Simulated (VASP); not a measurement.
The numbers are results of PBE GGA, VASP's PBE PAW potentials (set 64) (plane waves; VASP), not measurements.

VASP ran on this input.

### KPOINTS
```
Automatic mesh
0
Gamma
1 1 1
0 0 0
```

### INCAR
```
ALGO=Fast
EDIFF=1E-5
EDIFFG=-0.03
ENCUT=400
GGA=PE
IBRION=2
ISIF=2
ISMEAR=0
ISPIN=2
ISYM=0
LASPH=T
LCHARG=F
LMAXMIX=4
LORBIT=10
LREAL=Auto
LWAVE=F
MAGMOM=72*0.0139
NELECT=649.0
NELM=100
NELMIN=4
NSW=60
NUPDOWN=1
PREC=Normal
SIGMA=0.05
SYSTEM=CdZn35O36
```

File POSCAR:
```
CdZn35O36
1.0
  4.9323206900  -8.5430313936   0.0000000000
  4.9323206900   8.5430313936   0.0000000000
  0.0000000000   0.0000000000  10.5847753959
Zn O Cd
35 36 1
Cart
  1.6441052526  -0.9492247612   2.6461938490
  1.6441052526   0.9492247612   0.0000000000
  1.6441052526  -0.9492247612   7.9385815469
  1.6441052526   0.9492247612   5.2923876979
  3.2882105051   1.8984495223   2.6461938490
  3.2882154374   3.7969075877   0.0000000000
  3.2882105051   1.8984495223   7.9385815469
  3.2882154374   3.7969075877   5.2923876979
  4.9323206900   4.7461323489   2.6461938490
  4.9323206900   6.6445818713   0.0000000000
  4.9323206900   4.7461323489   7.9385815469
  4.9323206900   6.6445818713   5.2923876979
  3.2882154374  -3.7969075877   2.6461938490
  3.2882105051  -1.8984495223   0.0000000000
  3.2882154374  -3.7969075877   7.9385815469
  3.2882105051  -1.8984495223   5.2923876979
  4.9323206900  -0.9492333042   2.6461938490
  4.9323206900   0.9492333042   0.0000000000
  4.9323206900  -0.9492333042   7.9385815469
  6.5764308749   1.8984495223   2.6461938490
  6.5764259426   3.7969075877   0.0000000000
  6.5764308749   1.8984495223   7.9385815469
  6.5764259426   3.7969075877   5.2923876979
  4.9323206900  -6.6445818713   2.6461938490
  4.9323206900  -4.7461323489   0.0000000000
  4.9323206900  -6.6445818713   7.9385815469
  4.9323206900  -4.7461323489   5.2923876979
  6.5764259426  -3.7969075877   2.6461938490
  6.5764308749  -1.8984495223   0.0000000000
  6.5764259426  -3.7969075877   7.9385815469
  6.5764308749  -1.8984495223   5.2923876979
  8.2205361274  -0.9492247612   2.6461938490
  8.2205361274   0.9492247612   0.0000000000
  8.2205361274  -0.9492247612   7.9385815469
  8.2205361274   0.9492247612   5.2923876979
  1.6441052526  -0.9492247612   4.6678859496
  1.6441052526   0.9492247612   2.0216921006
  1.6441052526  -0.9492247612   9.9602736475
  1.6441052526   0.9492247612   7.3140797986
  3.2929406007   1.8927171483   4.6207625295
  3.2882154374   3.7969075877   2.0216921006
  3.2882105051   1.8984495223   9.9602736475
  3.2882154374   3.7969075877   7.3140797986
  4.9323206900   4.7461323489   4.6678859496
  4.9323206900   6.6445818713   2.0216921006
  4.9323206900   4.7461323489   9.9602736475
  4.9323206900   6.6445818713   7.3140797986
  3.2882154374  -3.7969075877   4.6678859496
  3.2882105051  -1.8984495223   2.0216921006
  3.2882154374  -3.7969075877   9.9602736475
  3.2882105051  -1.8984495223   7.3140797986
  4.9133460523  -0.9218016304   4.6387989868
  4.9323206900   0.9492333042   2.0216921006
  4.9323206900  -0.9492333042   9.9602736475
  4.9561980545   0.9469010566   7.3344660760
  6.5496138473   1.8559137690   4.6745649429
  6.5764259426   3.7969075877   2.0216921006
  6.5764308749   1.8984495223   9.9602736475
  6.5764259426   3.7969075877   7.3140797986
  4.9323206900  -6.6445818713   4.6678859496
  4.9323206900  -4.7461323489   2.0216921006
  4.9323206900  -6.6445818713   9.9602736475
  4.9323206900  -4.7461323489   7.3140797986
  6.5764259426  -3.7969075877   4.6678859496
  6.5764308749  -1.8984495223   2.0216921006
  6.5764259426  -3.7969075877   9.9602736475
  6.5764308749  -1.8984495223   7.3140797986
  8.2205361274  -0.9492247612   4.6678859496
  8.2205361274   0.9492247612   2.0216921006
  8.2205361274  -0.9492247612   9.9602736475
  8.2205361274   0.9492247612   7.3140797986
  4.9079550258   0.9863442326   5.2849254313
```

POTCAR, in this order: Zn O Cd (PBE.64 set). Program: vasp_gam.

Output of the run:

### OSZICAR
```
...
RMM:  10    -0.316688759660E+03   -0.12540E-05   -0.33495E-05  1061   0.946E-03
   2 F= -.31668876E+03 E0= -.31668876E+03  d E =-.110187E+01  mag=     1.0000
       N       E                     dE             d eps       ncg     rms          rms(c)
DAV:   1    -0.316687952693E+03    0.80571E-03   -0.54510E-01  1720   0.119E+00    0.218E-01
RMM:   2    -0.316689229543E+03   -0.12769E-02   -0.13922E-02  1560   0.195E-01    0.138E-01
RMM:   3    -0.316689299740E+03   -0.70197E-04   -0.16074E-03  1556   0.734E-02    0.479E-02
RMM:   4    -0.316689303220E+03   -0.34796E-05   -0.20797E-04  1393   0.263E-02    0.275E-02
RMM:   5    -0.316689302042E+03    0.11779E-05   -0.33460E-05  1075   0.115E-02
   3 F= -.31668930E+03 E0= -.31668930E+03  d E =-.110241E+01  mag=     1.0000
       N       E                     dE             d eps       ncg     rms          rms(c)
DAV:   1    -0.316738186538E+03   -0.48883E-01   -0.53623E+01  1584   0.129E+01    0.148E+00
RMM:   2    -0.316802821646E+03   -0.64635E-01   -0.73549E-01  1560   0.167E+00    0.937E-01
RMM:   3    -0.316806839539E+03   -0.40179E-02   -0.90995E-02  1560   0.603E-01    0.445E-01
RMM:   4    -0.316806431631E+03    0.40791E-03   -0.12918E-02  1605   0.252E-01    0.251E-01
RMM:   5    -0.316806221111E+03    0.21052E-03   -0.30024E-03  1565   0.120E-01    0.863E-02
RMM:   6    -0.316806285045E+03   -0.63934E-04   -0.90732E-04  1593   0.537E-02    0.403E-02
RMM:   7    -0.316806290480E+03   -0.54351E-05   -0.20201E-04  1551   0.291E-02    0.211E-02
RMM:   8    -0.316806295417E+03   -0.49368E-05   -0.50409E-05  1178   0.116E-02
   4 F= -.31680630E+03 E0= -.31680630E+03  d E =-.116993E+00  mag=     1.0000
       N       E                     dE             d eps       ncg     rms          rms(c)
DAV:   1    -0.316806398923E+03   -0.10844E-03   -0.86154E+00  1680   0.520E+00    0.557E-01
RMM:   2    -0.316816453771E+03   -0.10055E-01   -0.11515E-01  1560   0.661E-01    0.347E-01
RMM:   3    -0.316817085317E+03   -0.63155E-03   -0.14112E-02  1560   0.235E-01    0.170E-01
RMM:   4    -0.316816993827E+03    0.91490E-04   -0.18634E-03  1594   0.901E-02    0.951E-02
RMM:   5    -0.316816964989E+03    0.28838E-04   -0.49350E-04  1559   0.457E-02    0.294E-02
RMM:   6    -0.316816977095E+03   -0.12106E-04   -0.14815E-04  1494   0.215E-02    0.157E-02
RMM:   7    -0.316816977553E+03   -0.45795E-06   -0.25888E-05  1016   0.103E-02
   5 F= -.31681698E+03 E0= -.31681698E+03  d E =-.127676E+00  mag=     1.0000
       N       E                     dE             d eps       ncg     rms          rms(c)
DAV:   1    -0.316816124011E+03    0.85308E-03   -0.76299E+00  1616   0.525E+00    0.551E-01
RMM:   2    -0.316833216584E+03   -0.17093E-01   -0.18574E-01  1560   0.892E-01    0.407E-01
RMM:   3    -0.316834371178E+03   -0.11546E-02   -0.23660E-02  1560   0.332E-01    0.205E-01
RMM:   4    -0.316834213091E+03    0.15809E-03   -0.25345E-03  1575   0.118E-01    0.150E-01
RMM:   5    -0.316834079191E+03    0.13390E-03   -0.75311E-04  1560   0.633E-02    0.674E-02
RMM:   6    -0.316834095465E+03   -0.16273E-04   -0.22187E-04  1534   0.275E-02    0.374E-02
RMM:   7    -0.316834086017E+03    0.94479E-05   -0.50547E-05  1168   0.146E-02
   6 F= -.31683409E+03 E0= -.31683409E+03  d E =-.171085E-01  mag=     1.0000
       N       E                     dE             d eps       ncg     rms          rms(c)
DAV:   1    -0.316830614408E+03    0.34811E-02   -0.29188E+00  1632   0.324E+00    0.334E-01
RMM:   2    -0.316837175192E+03   -0.65608E-02   -0.71135E-02  1560   0.552E-01    0.250E-01
RMM:   3    -0.316837612117E+03   -0.43692E-03   -0.90550E-03  1560   0.205E-01    0.129E-01
RMM:   4    -0.316837546252E+03    0.65865E-04   -0.97232E-04  1574   0.728E-02    0.942E-02
RMM:   5    -0.316837491837E+03    0.54415E-04   -0.29793E-04  1560   0.395E-02    0.429E-02
RMM:   6    -0.316837498492E+03   -0.66552E-05   -0.87863E-05  1424   0.173E-02
   7 F= -.31683750E+03 E0= -.31683750E+03  d E =-.205209E-01  mag=     1.0000
       N       E                     dE             d eps       ncg     rms          rms(c)
DAV:   1    -0.316837267399E+03    0.22444E-03   -0.10308E-01  1744   0.612E-01    0.705E-02
RMM:   2    -0.316837516678E+03   -0.24928E-03   -0.26973E-03  1560   0.107E-01    0.523E-02
RMM:   3    -0.316837533082E+03   -0.16404E-04   -0.34155E-04  1506   0.399E-02    0.264E-02
RMM:   4    -0.316837531175E+03    0.19070E-05   -0.39597E-05  1176   0.146E-02
   8 F= -.31683753E+03 E0= -.31683753E+03  d E =-.205536E-01  mag=     1.0000
       N       E                     dE             d eps       ncg     rms          rms(c)
DAV:   1    -0.316838714422E+03   -0.11813E-02   -0.30137E+00  1632   0.328E+00    0.260E-01
RMM:   2    -0.316842463826E+03   -0.37494E-02   -0.41166E-02  1560   0.425E-01    0.173E-01
RMM:   3    -0.316842674294E+03   -0.21047E-03   -0.49628E-03  1560   0.153E-01    0.936E-02
RMM:   4    -0.316842634710E+03    0.39584E-04   -0.58020E-04  1565   0.571E-02    0.556E-02
RMM:   5    -0.316842615128E+03    0.19582E-04   -0.16117E-04  1557   0.297E-02    0.218E-02
RMM:   6    -0.316842619317E+03   -0.41883E-05   -0.47754E-05  1207   0.133E-02
   9 F= -.31684262E+03 E0= -.31684262E+03  d E =-.508814E-02  mag=     1.0000
       N       E                     dE             d eps       ncg     rms          rms(c)
DAV:   1    -0.316841586910E+03    0.10282E-02   -0.15946E+00  1680   0.238E+00    0.189E-01
RMM:   2    -0.316843602969E+03   -0.20161E-02   -0.22080E-02  1560   0.310E-01    0.126E-01
RMM:   3    -0.316843709206E+03   -0.10624E-03   -0.25991E-03  1560   0.111E-01    0.687E-02
RMM:   4    -0.316843687717E+03    0.21489E-04   -0.31351E-04  1567   0.419E-02    0.407E-02
RMM:   5    -0.316843677651E+03    0.10066E-04   -0.87171E-05  1454   0.216E-02    0.160E-02
RMM:   6    -0.316843679946E+03   -0.22953E-05   -0.26133E-05  1011   0.974E-03
  10 F= -.31684368E+03 E0= -.31684368E+03  d E =-.614877E-02  mag=     1.0000
       N       E                     dE             d eps       ncg     rms          rms(c)
DAV:   1    -0.316843435742E+03    0.24191E-03   -0.14640E+00  1616   0.229E+00    0.187E-01
RMM:   2    -0.316845682402E+03   -0.22467E-02   -0.24424E-02  1560   0.320E-01    0.125E-01
RMM:   3    -0.316845823349E+03   -0.14095E-03   -0.30319E-03  1560   0.117E-01    0.644E-02
RMM:   4    -0.316845810248E+03    0.13101E-04   -0.31177E-04  1556   0.402E-02    0.477E-02
RMM:   5    -0.316845797254E+03    0.12994E-04   -0.94836E-05  1421   0.214E-02    0.178E-02
RMM:   6    -0.316845799419E+03   -0.21642E-05   -0.23597E-05   994   0.964E-03
  11 F= -.31684580E+03 E0= -.31684580E+03  d E =-.211947E-02  mag=     1.0000
       N       E                     dE             d eps       ncg     rms          rms(c)
DAV:   1    -0.316844707265E+03    0.10900E-02   -0.94446E-01  1616   0.184E+00    0.151E-01
RMM:   2    -0.316846177460E+03   -0.14702E-02   -0.15964E-02  1560   0.259E-01    0.103E-01
RMM:   3    -0.316846267346E+03   -0.89886E-04   -0.19718E-03  1560   0.948E-02    0.536E-02
RMM:   4    -0.316846257936E+03    0.94103E-05   -0.20529E-04  1519   0.328E-02    0.390E-02
RMM:   5    -0.316846249388E+03    0.85479E-05   -0.62735E-05  1352   0.177E-02
  12 F= -.31684625E+03 E0= -.31684625E+03  d E =-.256944E-02  mag=     1.0000
       N       E                     dE             d eps       ncg     rms          rms(c)
DAV:   1    -0.316845282041E+03    0.97589E-03   -0.15317E+00  1648   0.232E+00    0.176E-01
RMM:   2    -0.316847521103E+03   -0.22391E-02   -0.24247E-02  1560   0.315E-01    0.935E-02
RMM:   3    -0.316847652412E+03   -0.13131E-03   -0.29377E-03  1560   0.116E-01    0.540E-02
RMM:   4    -0.316847643244E+03    0.91679E-05   -0.32523E-04  1540   0.396E-02    0.365E-02
RMM:   5    -0.316847632540E+03    0.10703E-04   -0.87962E-05  1413   0.208E-02    0.123E-02
RMM:   6    -0.316847634733E+03   -0.21924E-05   -0.22899E-05   995   0.952E-03
  13 F= -.31684763E+03 E0= -.31684763E+03  d E =-.138534E-02  mag=     1.0000
```

OUTCAR:
```
------------------------ aborting loop because EDIFF is reached ----------------------------------------
  FORCE on cell =-STRESS in cart. coord.  units (eV):
  Direction    XX          YY          ZZ          XY          YZ          ZX
  --------------------------------------------------------------------------------------
  Total       -5.2640642     -4.7808293     -8.2509092     -0.0204410     -0.0008022      0.0290967
  in kB       -9.4548971     -8.5869487    -14.8196327     -0.0367145     -0.0014408      0.0522612
  external PRESSURE =     -10.9538262 kB  Pullay stress =       0.0000000 kB
  volume of cell :      892.02
      direct lattice vectors                 reciprocal lattice vectors
     4.932320690 -8.543031394  0.000000000     0.101372160 -0.058527234  0.000000000
     4.932320690  8.543031394  0.000000000     0.101372160  0.058527234  0.000000000
     0.000000000  0.000000000 10.584775396     0.000000000  0.000000000  0.094475316
  FREE ENERGIE OF THE ION-ELECTRON SYSTEM (eV)
  ---------------------------------------------------
  free  energy   TOTEN  =      -316.8476347328 eV

  energy  without entropy=     -316.8476347328  energy(sigma->0) =     -316.84763473

 total charge

# of ion       s       p       d       tot
------------------------------------------
    1        0.450   0.459   9.893  10.802
    2        0.451   0.463   9.895  10.809
    3        0.450   0.458   9.893  10.802
    4        0.454   0.470   9.897  10.820
    5        0.451   0.463   9.895  10.809
    6        0.451   0.464   9.895  10.810
    7        0.452   0.463   9.894  10.810
    8        0.454   0.469   9.897  10.820
    9        0.450   0.459   9.893  10.802
   10        0.451   0.460   9.894  10.804
   11        0.450   0.459   9.893  10.802
   12        0.451   0.459   9.893  10.803
   13        0.450   0.459   9.894  10.803
   14        0.451   0.463   9.895  10.809
   15        0.451   0.459   9.893  10.803
   16        0.454   0.469   9.897  10.820
   17        0.451   0.463   9.895  10.809
   18        0.446   0.448   9.890  10.784
   19        0.452   0.463   9.894  10.810
   20        0.451   0.463   9.895  10.809
   21        0.451   0.463   9.895  10.809
   22        0.452   0.464   9.894  10.810
   23        0.454   0.469   9.897  10.820
   24        0.450   0.460   9.894  10.803
   25        0.450   0.460   9.894  10.803
   26        0.451   0.459   9.893  10.803
   27        0.449   0.459   9.894  10.802
   28        0.450   0.459   9.894  10.803
   29        0.451   0.463   9.895  10.809
   30        0.451   0.459   9.893  10.803
   31        0.454   0.469   9.897  10.820
   32        0.450   0.459   9.893  10.802
   33        0.451   0.463   9.895  10.809
   34        0.450   0.459   9.893  10.802
   35        0.454   0.470   9.897  10.820
   36        1.576   3.459   0.000   5.035
   37        1.575   3.464   0.000   5.040
   38        1.576   3.462   0.000   5.038
   39        1.576   3.458   0.000   5.034
   40        1.579   3.460   0.000   5.039
   41        1.575   3.465   0.000   5.040
   42        1.576   3.462   0.000   5.038
   43        1.576   3.458   0.000   5.034
   44        1.576   3.459   0.000   5.035
   45        1.576   3.462   0.000   5.037
   46        1.576   3.462   0.000   5.038
   47        1.576   3.461   0.000   5.037
   48        1.575   3.469   0.000   5.045
   49        1.575   3.464   0.000   5.040
   50        1.576   3.462   0.000   5.038
   51        1.576   3.458   0.000   5.035
   52        1.579   3.461   0.000   5.039
   53        1.577   3.452   0.000   5.028
   54        1.576   3.462   0.000   5.038
   55        1.579   3.454   0.000   5.033
   56        1.579   3.461   0.000   5.039
   57        1.575   3.464   0.000   5.040
   58        1.576   3.462   0.000   5.039
   59        1.576   3.459   0.000   5.035
   60        1.576   3.469   0.000   5.045
   61        1.575   3.461   0.000   5.036
   62        1.576   3.463   0.000   5.038
   63        1.576   3.460   0.000   5.036
   64        1.575   3.469   0.000   5.045
   65        1.575   3.464   0.000   5.040
   66        1.576   3.462   0.000   5.038
   67        1.576   3.459   0.000   5.035
   68        1.576   3.459   0.000   5.035
   69        1.575   3.464   0.000   5.040
   70        1.576   3.462   0.000   5.038
   71        1.576   3.459   0.000   5.035
   72        0.375   0.313   9.635  10.323
--------------------------------------------------
tot         72.903 141.100 355.934 569.936

 magnetization (x)

# of ion       s       p       d       tot
------------------------------------------
    1        0.009   0.000  -0.001   0.009
    2        0.009   0.000  -0.001   0.008
    3        0.009   0.000  -0.001   0.009
    4        0.009   0.000  -0.001   0.008
    5        0.009   0.000  -0.001   0.009
    6        0.009   0.000  -0.001   0.008
    7        0.009   0.000  -0.001   0.009
    8        0.009   0.000  -0.001   0.008
    9        0.009   0.000  -0.001   0.009
...
```
(Selected blocks of OUTCAR.)

**CONTCAR**
```
CdZn35O36
   1.00000000000000
     4.9323206900000001   -8.5430313935999997    0.0000000000000000
     4.9323206900000001    8.5430313935999997    0.0000000000000000
     0.0000000000000000    0.0000000000000000   10.5847753958999995
  Zn              O               Cd
    35    36     1
Direct
     0.2220490139542438    0.1108019303668844    0.2508608176138671
     0.1100782347358393    0.2201200581421338    0.0003138653682372
     0.2221942216715537    0.1109525384955232    0.7505562166491575
     0.1078919559940413    0.2187903358870883    0.5007936994287515
     0.2190506812340747    0.4428673536798257    0.2454216459154629
     0.1100422611915094    0.5565956885712842    0.0003183694091535
     0.2185103706397731    0.4426658317959071    0.7550294234357442
     0.1076898402872330    0.5557006677029043    0.5007963799805907
     0.2221371925573863    0.7778716390400718    0.2508576242644994
     0.1111325015732055    0.8888742881642384    0.0013177604329570
     0.2222721840375791    0.7779156241325218    0.7505972822327454
     0.1111524078768281    0.8887844107694474    0.5009531927156410
     0.5557594945362060    0.1112040387560057    0.2507697947041826
     0.4435105340625173    0.2202773857969028    0.0005420573937133
     0.5560458499702412    0.1113697166217487    0.7506530961007651
     0.4440441880925132    0.2189086524668697    0.5009015564645898
     0.5569129281102977    0.4428991868330645    0.2459780985838802
     0.4445914076078168    0.5557103852004386    0.9999196016276742
     0.5574833628817105    0.4425816039504616    0.7548796529138168
     0.5570771751625851    0.7806473810677770    0.2462025571643505
     0.4435616361117581    0.8898856914719584    0.0006808174603102
     0.5575864577317774    0.7816184069281611    0.7548442607284512
     0.4442106249554922    0.8917030962327354    0.5009469968535085
     0.8887611136496861    0.1111718331840011    0.2507964586601684
     0.7777723130380547    0.2222078622157348    0.0010090120960152
     0.8888108942567652    0.1114568886495890    0.7506014931854827
     0.7777333697926730    0.2221394183621073    0.5000642006240902
     0.8887477972198388    0.4443016418863255    0.2507513841955197
     0.7797123153372183    0.5564973984666542    0.0005920806511605
     0.8887168223063572    0.4440281351753970    0.7505364316349037
     0.7803391870235207    0.5557597363154417    0.5009202700833438
     0.8891860672362654    0.7779182722236326    0.2508820044495074
     0.7797476348980141    0.8898803260161616    0.0006191478774303
     0.8891223721745081    0.7778616979577958    0.7506807607572300
     0.7807519755548953    0.8913512410050886    0.5010627935231684
     0.2220064676979773    0.1108988799881213    0.4404613666090856
     0.1100841577856645    0.2198452948920515    0.1888809433364194
     0.2218581586684502    0.1102088746054140    0.9394929994936474
     0.1112625583473642    0.2223672695478680    0.6903294373423109
     0.2017903803536168    0.4342838381745601    0.4328956478516896
     0.1101183265078172    0.5569121917121929    0.1888420874374466
     0.2203956528447003    0.4435201521812792    0.9440037708514856
     0.1111739534068121    0.5556256857804036    0.6903909882392189
     0.2221848795709328    0.7777151473905342    0.4404674739876570
     0.1111228735548382    0.8888383247902518    0.1903301087642561
     0.2219402190038574    0.7782818217717868    0.9395345800566286
     0.1111377296839026    0.8888660648256743    0.6900894960641040
     0.5562288694590878    0.1114189729024011    0.4394629717348402
     0.4430640490227810    0.2199833186884593    0.1890752884531412
     0.5562137537860882    0.1114239699990323    0.9395528641580323
     0.4444948138683059    0.2222284674438174    0.6904518010577319
     0.5647688495529625    0.4347132179384464    0.4334046839592428
     0.4443032511794906    0.5555110323775780    0.1915096676868134
     0.5564788762227676    0.4435359857501819    0.9438862395385459
     0.4444792540249749    0.5556502769652566    0.7096752708598185
     0.5649838700299290    0.7967144844325147    0.4335612630896402
     0.4432110603389017    0.8897021411070901    0.1891706382347839
     0.5565994841547500    0.7797120855996126    0.9438464139776750
     0.4445845419540568    0.8889785860297363    0.6904914204816913
     0.8881522301101274    0.1110370994823641    0.4394898209497251
     0.7777944874210045    0.2222335554179640    0.1898248976356038
     0.8885261594760130    0.1114051142015228    0.9394563561738837
     0.7778294739037636    0.2222449557165389    0.6897636881309330
     0.8879651737056107    0.4436229429959297    0.4394211002582290
     0.7798226891558545    0.5568927084723013    0.1891130589310419
     0.8884781314756729    0.4437512325202943    0.9394576082422590
     0.7778113418083026    0.5556448260289781    0.6904955893978821
     0.8890575186817022    0.7777905669423447    0.4404833313305344
     0.7799500647200326    0.8897581998235089    0.1891313710868686
     0.8897349935849899    0.7781726450321134    0.9396236453978565
     0.7779560177434924    0.8889923182796652    0.6905354107041723
     0.4430212997294229    0.5548013866603325    0.5013978933151123
```

At this cut-off the stress carries a Pulay error, which pulls relaxed volumes low. The cell is charged, with a uniform compensating background. The supercell is sampled at Γ alone, which is coarse: total energies, pressure and levels can be off, energies of defects by several tenths of an eV.

The cell is a supercell with a defect, built from ZnO (wurtzite): Cd_Zn, charge -1. The extra electron isn't bound at the Cd: it sits in the conduction band, spread over the whole cell, so this is not a localised charge state of the defect.
